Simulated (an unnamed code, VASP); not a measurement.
## Cross-check of TiCl2 (2H-TiCl2 monolayer) between VASP and the unnamed code

Aim: how closely do two programs agree when they are given the same cell, functional and k mesh? Of the first pair: The structure shown is the start of the unnamed-code relaxation below; VASP solves that cell, so the two are compared at the walk's first step.

Program: the unnamed code. Level of theory: plane waves, with VASP 6.6.1 beside it; r2SCAN with D4. Results are calculated unless marked as measured.

### Step 1. The starting structure

The cell holds 3 atoms: 2 Cl and 1 Ti. Its edges and angles: a = 3.377 Å, b = 3.377 Å, c = 37.619 Å, α = 90.0°, β = 90.0°, γ = 120.0°. Vacuum lies along c.

### Step 2. The unnamed code: relaxation, r2SCAN with D4

The unnamed code runs on its default PAW (the set named soft_2) files.

The two programs are compared at the cell with which this relaxation starts, whose forces are those of its first step.

File input.yaml:

```yaml
crystal:
  lattice:
    - [3.37656, 0.0, 0.0]
    - [-1.68828, 2.9241867374, 0.0]
    - [0.0, 0.0, 37.6185624536]
  atoms:
    - { symbol: Cl, position: [0.3333333333, 0.6666666667, 0.4558919555] }
    - { symbol: Ti, position: [0.0, 0.0, 0.5] }
    - { symbol: Cl, position: [0.3333333333, 0.6666666667, 0.5441080445] }
  periodic: [true, true, false]
kpoints:
  mp_grid: { grid: [12, 12, 1] }
hamiltonian:
  xc: r2scan
  dispersion: d4
scf:
  occupations: { method: fermi_dirac, width: 0.05 }
  convergence: { dr2_threshold: 1.0e-09 }
relax:
  f_tol: 0.004
  max_steps: 90
  cell: {}
output:
  write_potential: true
  write_density: true
  volumetric_format: npy
```

Launch:

```sh
> dft run input.yaml --threads 4 --pin off --max-ram 12288MiB --backend cpu --events-out ev --progress --plain --runs-dir out
```

Numbers of over 12 decimals in the logs are rounded to 6 here.

Output:

```text
Warning: relax.cell: scf.convergence.dr2_threshold = 1e-9 eV is looser than the 1.69124510113e-10 eV advised for a relaxation that steers and ends on the stress (1e-10 eV for each atom of the cell: 3, times the square of relax.cell.stress_2d_tol = 0.05 N/m over 13.3 Å (the atoms' height at the walk's start and 5 Å past either face), 3.754e-2 GPa, over a crystal's default 0.05). What an SCF threshold leaves in a stress goes as its square root, and in the free energy as the threshold itself, and one threshold admits the most on a small cell: [figures from the program's tests cut] Set scf.convergence.dr2_threshold to 1.69124510113e-10 eV or tighter. [rest of the remark cut]
Engine: dft, aarch64-unknown-linux-gnu
Pseudopotentials: kind: paw
Pseudopotential: Cl, paw, valence charge 7, recommended cutoff 500 eV (meta_gga), Cl.paw
Pseudopotential: Ti, paw, valence charge 12, recommended cutoff 500 eV (meta_gga), Ti.paw
Functional definition: r2SCAN
  parameter k0 = 0.174
  parameter k1 = 0.065
  parameter a1 = 4.9479
  exchange = r2scan_x(k0 = k0, k1 = k1, a1 = a1)
  correlation = r2scan_c
Crystal: 3 atoms, lattice volume = 371.434 Å³
Basis set: ecut = 500 eV, 9449 PW (Γ), exchange–correlation on 100×100×1152 points (64 copies of the dense FFT grid, shifted against one another)
Bands: 17, of which v1, the nominal top of the filled ones, is band 13 counted from 1 (12 counted from 0)
Symmetry: 12 space group operations
Space group: P-6m2 (ITA 187), of the structure as read, at distance tolerance 7.2e-5 Å
k-points: 19 of 144 (time reversal used)
Non-local potential: Cl, projectors of the file, l = 0: 2, l = 1: 2, l = 2: 2
Non-local potential: Ti, projectors of the file, l = 0: 3, l = 1: 2, l = 2: 3, l = 3: 1
PAW form: soft (Blöchl's): semilocal exchange-correlation on the pseudo side does not see the compensation charge
PAW frozen core: Cl, regenerated for the run's functional (the file was generated under x = pbe(κ = 0.804, μ = 0.219515), c = pbe(β = 0.066725))
PAW frozen core: Ti, regenerated for the run's functional (the file was generated under x = pbe(κ = 0.804, μ = 0.219515), c = pbe(β = 0.066725))
PAW one-centre angular grid: Cl, 302 points (default); XC on 160 Gauss nodes
PAW one-centre angular grid: Ti, 590 points (default); XC on 160 Gauss nodes
Initial density: superposition of atomic densities (neutral atoms: chi_scale 0, normalization atom), corrected by the library's trained network
Initial wavefunctions: pseudopotential atomic-orbital guess
Functional: x = r2scan, c = r2scan; τ floored in thin density (d = 2e-4 eV/Å³)
SCF iter   1: F=—  HF=-4676.676572 eV  |F-HF|=—  |Δ(HF+E_count)|=         —  Δρ=4.68e-3  dr2=9.35e-2  dr2_τ=2.91e-2  ethr=1.77e-3  ⟨swp⟩=12.2  Hψ=2605  notcnv=0
preconditioner: auto → Resta (q_TF=auto, 1.751 Å⁻¹)  ε∞=1.8  [insulator: Δε(μ)=0.857 eV  Ē_g=9.299 eV  σ=0.050 eV  W_gap=1.00  n_scr=20 (ndim 8)  ℏωp=8.2 eV  f_vac=0.811  D(μ)=0.00/eV (n_scr^D=0)  ε∞_Penn≈1.8  vacuum switching on, ρ_ref=6.3e-3 e/Å³]
SCF iter   2: F=—  HF=-4676.734976 eV  |F-HF|=—  |Δ(HF+E_count)|=   5.84e-2  Δρ=2.96e-3  dr2=4.84e-2  dr2_τ=4.42e-3  ethr=3.60e-4  ⟨swp⟩=3.9  Hψ=946  notcnv=0
SCF iter   3: F=—  HF=-4676.726843 eV  |F-HF|=—  |Δ(HF+E_count)|=   8.13e-3  Δρ=1.03e-3  dr2=2.31e-3  dr2_τ=2.19e-4  ethr=1.86e-4  ⟨swp⟩=3.5  Hψ=724  notcnv=0
SCF iter   4: F=—  HF=-4676.728352 eV  |F-HF|=—  |Δ(HF+E_count)|=   1.51e-3  Δρ=3.77e-4  dr2=2.56e-4  dr2_τ=4.53e-5  ethr=8.88e-6  ⟨swp⟩=2.9  Hψ=708  notcnv=0
SCF iter   5: F=—  HF=-4676.728778 eV  |F-HF|=—  |Δ(HF+E_count)|=   4.27e-4  Δρ=5.80e-5  dr2=1.02e-5  dr2_τ=1.32e-6  ethr=9.86e-7  ⟨swp⟩=3.1  Hψ=691  notcnv=0
SCF iter   6: F=—  HF=-4676.728790 eV  |F-HF|=—  |Δ(HF+E_count)|=   1.14e-5  Δρ=1.67e-5  dr2=1.07e-6  dr2_τ=8.18e-8  ethr=3.94e-8  ⟨swp⟩=3.3  Hψ=661  notcnv=0
SCF iter   7: F=—  HF=-4676.728872 eV  |F-HF|=—  |Δ(HF+E_count)|=   8.20e-5  Δρ=4.08e-6  dr2=6.99e-8  dr2_τ=4.30e-9  ethr=4.10e-9  ⟨swp⟩=3.2  Hψ=665  notcnv=0
SCF iter   8: F=—  HF=-4676.728872 eV  |F-HF|=—  |Δ(HF+E_count)|=   6.18e-8  Δρ=6.56e-7  dr2=1.56e-9  dr2_τ=1.15e-10  ethr=2.69e-10  ⟨swp⟩=2.9  Hψ=625  notcnv=0
SCF iter   9: F=-4676.728872 eV  HF=-4676.728872 eV  |F-HF|=3.89e-10  |Δ(HF+E_count)|=   4.79e-9  Δρ=9.49e-8  dr2=4.57e-11  dr2_τ=3.29e-12  ethr=3.85e-12  ⟨swp⟩=12.2  Hψ=2663  notcnv=0
SCF 1 converged in 9 iterations: F = -4676.728872 eV  dr2 = 4.57e-11
[...]
SCF iter   2: F=—  HF=-4676.927590 eV  |F-HF|=—  |Δ(HF+E_count)|=   7.01e-6  Δρ=2.29e-5  dr2=3.32e-6  dr2_τ=2.82e-7  ethr=3.06e-8  ⟨swp⟩=2.2  Hψ=475  notcnv=0
[...]
SCF iter   4: F=—  HF=-4676.927667 eV  |F-HF|=—  |Δ(HF+E_count)|=   7.50e-5  Δρ=2.14e-6  dr2=1.08e-8  dr2_τ=7.61e-10  ethr=4.23e-10  ⟨swp⟩=2.7  Hψ=638  notcnv=0
SCF iter   5: F=—  HF=-4676.927667 eV  |F-HF|=—  |Δ(HF+E_count)|=   1.11e-8  Δρ=8.15e-7  dr2=2.85e-9  dr2_τ=4.19e-10  ethr=4.14e-11  ⟨swp⟩=3.7  Hψ=712  notcnv=0
SCF iter   6: F=-4676.927667 eV  HF=-4676.927667 eV  |F-HF|=1.60e-10  |Δ(HF+E_count)|=  1.27e-10  Δρ=1.88e-7  dr2=8.30e-11  dr2_τ=7.72e-12  ethr=3.85e-12  ⟨swp⟩=11.2  Hψ=2382  notcnv=0
SCF 5 converged in 6 iterations: F = -4676.927667 eV  dr2 = 8.30e-11
relax step   5: F+E_penalty+E_count = -4676.92766677 eV  Δ(F+E_penalty+E_count) = +4.458e-7 eV  max|allowed force component| = 5.781e-4 eV/Å  Δτ_max = 0.0003 Å  P = +0.002 N/m  Ω = 345.513 Å³  energy of the carried Pulay correction = +1.186e-3 eV  fix = [c, alpha, beta]  reactions: c +0.000 N/m  (6 SCF iters, accepted)
Basis set: ecut = 500 eV, 8675 PW (Γ), exchange–correlation on 96×96×1152 points (64 copies of the dense FFT grid, shifted against one another)
Initial wavefunctions: pseudopotential atomic-orbital guess (no wavefunctions were taken with the density)
iter 1 solved again at ethr=3.12e-7 eV; its pass at ethr=3.10e-3 eV (dr2=8.12e-5 eV) is discarded
SCF iter   1: F=—  HF=-4676.926611 eV  |F-HF|=—  |Δ(HF+E_count)|=         —  Δρ=4.84e-5  dr2=7.96e-7  dr2_τ=8.88e-6  ethr=3.12e-7  ⟨swp⟩=5.7  Hψ=4173  notcnv=0
preconditioner: auto → Resta (q_TF=auto, 1.773 Å⁻¹)  ε∞=1.8  [insulator: Δε(μ)=1.056 eV  Ē_g=9.729 eV  σ=0.050 eV  W_gap=1.00  n_scr=20 (ndim 8)  ℏωp=8.5 eV  f_vac=0.816  D(μ)=0.00/eV (n_scr^D=0)  ε∞_Penn≈1.8  vacuum switching on, ρ_ref=6.9e-3 e/Å³]
SCF iter   2: F=—  HF=-4676.926692 eV  |F-HF|=—  |Δ(HF+E_count)|=   8.14e-5  Δρ=2.49e-5  dr2=2.33e-7  dr2_τ=3.79e-7  ethr=3.06e-9  ⟨swp⟩=3.2  Hψ=719  notcnv=0
SCF iter   3: F=—  HF=-4676.926693 eV  |F-HF|=—  |Δ(HF+E_count)|=   9.82e-7  Δρ=3.29e-6  dr2=4.07e-8  dr2_τ=4.18e-9  ethr=8.97e-10  ⟨swp⟩=2.8  Hψ=654  notcnv=0
SCF iter   4: F=—  HF=-4676.926693 eV  |F-HF|=—  |Δ(HF+E_count)|=   3.59e-9  Δρ=7.28e-7  dr2=1.38e-9  dr2_τ=2.86e-10  ethr=1.57e-10  ⟨swp⟩=2.6  Hψ=614  notcnv=0
SCF iter   5: F=—  HF=-4676.926693 eV  |F-HF|=—  |Δ(HF+E_count)|=   1.60e-9  Δρ=5.14e-7  dr2=1.46e-9  dr2_τ=6.94e-11  ethr=3.85e-12  ⟨swp⟩=13.8  Hψ=2735  notcnv=0
SCF iter   6: F=-4676.926693 eV  HF=-4676.926693 eV  |F-HF|=4.00e-11  |Δ(HF+E_count)|=  4.91e-11  Δρ=1.15e-7  dr2=2.15e-11  dr2_τ=8.57e-12  ethr=3.85e-12  ⟨swp⟩=8.5  Hψ=2303  notcnv=0
SCF 6 converged in 6 iterations: F = -4676.926693 eV  dr2 = 2.15e-11
relax step   6: F+E_penalty+E_count = -4676.92669346 eV  Δ(F+E_penalty+E_count) = +9.733e-4 eV  max|allowed force component| = 3.801e-4 eV/Å  Δτ_max = 0.0000 Å  P = -0.007 N/m  Ω = 345.513 Å³  fix = [c, alpha, beta]  reactions: c -0.000 N/m  stress off target by 6.92e-3 N/m on what of the cell is left free  SCF on the basis re-selected at this cell (its energy is not comparable with the rows above)  (6 SCF iters)
basis re-selected at this cell: Δ(F+E_penalty+E_count) = +9.733e-4 eV, ΔP = -0.009 N/m vs the last step (what re-selecting the basis moved, of the pressure what is left beyond the Pulay correction that the steps carried, after the strain that the cell walked since its last selection, with what the two solves' SCF thresholds leave and, on support functions, any second-order correction that the steps lacked; it is no measure of the basis error at this ecutwfc). The dense FFT grid was sized anew with the basis: this SCF ran on 24×24×288 points, the steps before it on 25×25×288, so part of this shift can come from that change (see relax.cell in the input reference). [rest of the remark cut]
WARN: The output density's exchange-correlation potential varies sharply where the density is thin. Do not read a vacuum level from v_tot or v_xc, or from such a field of the output density. On a cell that repeats whose density bears no net charge and no dipole along the vacuum's axis use v_es (v_loc + v_h of the components); under efield.dipole_correction with no amplitude use v_es + v_field, which holds any externa [...]
SCF converged after 6 iterations
Free energy (F): -4676.926693 eV
Harris-Foulkes:  -4676.926693 eV  (|F-HF|=4.00e-11)
Internal energy: -4676.926690 eV  (E = F + TS)
E sigma→0 (E₀):  -4676.926692 eV
Entropy (-TS):   -0.000003 eV (-0.001 meV/atom)
Fermi energy:    -3.901260 eV
--- Per-component energies (eV) ---
  E_band       = -585.638451
  E_kinetic    = 596.965100
  E_local      = -54315.070105  (includes V_loc(G=0)·N_el)
  E_nonlocal   = 65.051840
  E_hartree    = 26809.418961
  E_xc         = -302.310298
  E_vxc        = -403.461830  (∫ρ·V_xc dr)
  E_paw        = -2390.074802  (= ΣΔE_a)
  E_vpaw       = -171.000678  (= ΣTr[D̂ρ^β])
  E_aug_tail   = 0.000155  (compensation charges beyond the density's cutoff)
  E_vtau       = 23.038909  (kinetic-family band-sum trace: ∫τ·v_τ [+ j·A + Jᵃ·Aᵃ] dr)
  E_ewald      = 24859.798955
  E_disp       = -0.180226  (pairwise vdW)
  E_core_change = -0.526271  (= ΣΔE_core)
  E_smearing   = -0.000003  (= −TS)
  E_closure    = -0.000000  (closes the sum)
  Σ components = -4676.926693   (vs F -4676.926693, Δ=0.00e0)
--- Forces (eV/Å), atoms counted from 1 ---
  atom   1  Cl     0.00000000    -0.00000000    -0.00038007
  atom   2  Ti     0.00000000     0.00000000    -0.00000000
  atom   3  Cl     0.00000000    -0.00000000     0.00038007
  max |Σ_I F_I| component: 9.25e-18 eV/Å
--- 2D stress c σ (N/m, compression-positive) ---
       -0.006923       0.000000       0.000000
       -0.000000      -0.006923       0.000000
        0.000000       0.000000      -0.000000
  P = ½ c Tr σ = -0.0069 N/m
--- Band table (eV; the first three rows and the last of 19) ---
  k-point 0: bands = [... 9 lower, -8.7258, -8.3198, -8.3198, -4.5765, -3.2392, -3.2392, -2.8128, -2.8128]
  k-point 1: bands = [... 9 lower, -8.7351, -8.5329, -8.4145, -4.6098, -3.2763, -3.2159, -2.8113, -2.7242]
  k-point 2: bands = [... 9 lower, -8.9903, -8.7650, -8.6546, -4.7483, -3.2798, -3.1290, -2.7397, -2.5089]
  k-point 18: bands = [... 9 lower, -10.6173, -10.3518, -9.2342, -4.3741, -3.0961, -2.2840, -2.1039, -1.5393]
  the weakly bound empty levels are not read free of the cell's end (no_gap_told)
--- Relaxed structure (5 steps of the walk, 5 accepted, 1 SCFs on fresh bases) ---
  F+E_penalty+E_count = -4676.92669346 eV   max|allowed force component| = 3.801e-4 eV/Å   (the final SCF, on the basis selected at the relaxed cell)
  cell:  # Å, volume = 345.5129 Å³
    - [3.256610, -6.658574592357407e-18, 0]
    - [-1.628305, 2.820307, 0]
    - [0, 0, 37.6185624536]
  atoms:
    - { symbol: Cl, position: [0.333333, 0.666667, 0.458010] }
    - { symbol: Ti, position: [0, -2.878355989888597e-17, 0.5] }
    - { symbol: Cl, position: [0.333333, 0.666667, 0.541990] }
```

Wall time 48 s (4 threads of Arm Neoverse V1, shared host); peak memory 1.3 GiB.

In the SCF lines HF is the Harris–Foulkes energy and dr2 the Hartree energy of the density residual, in eV; the loop may stop once dr2 is under the threshold and the program's other checks hold. Hψ counts applications of the Hamiltonian.

[end of part 1 of 2]

[Lines on the potential files, build, host, timing and source positions are cut from VASP's logs without a mark.]

[Logs are printed without paths, hosts, clocks, repeated set-up lines and the standing remarks that a program may print on its own settings, such as how far it seeks lower states.]

[Hosts, paths, dates, database ids (printed as entryN), source tags and the programs' standing remarks are cut or masked in the printed files.]

[VASP runs that did not converge can be left out without a line of their own.]
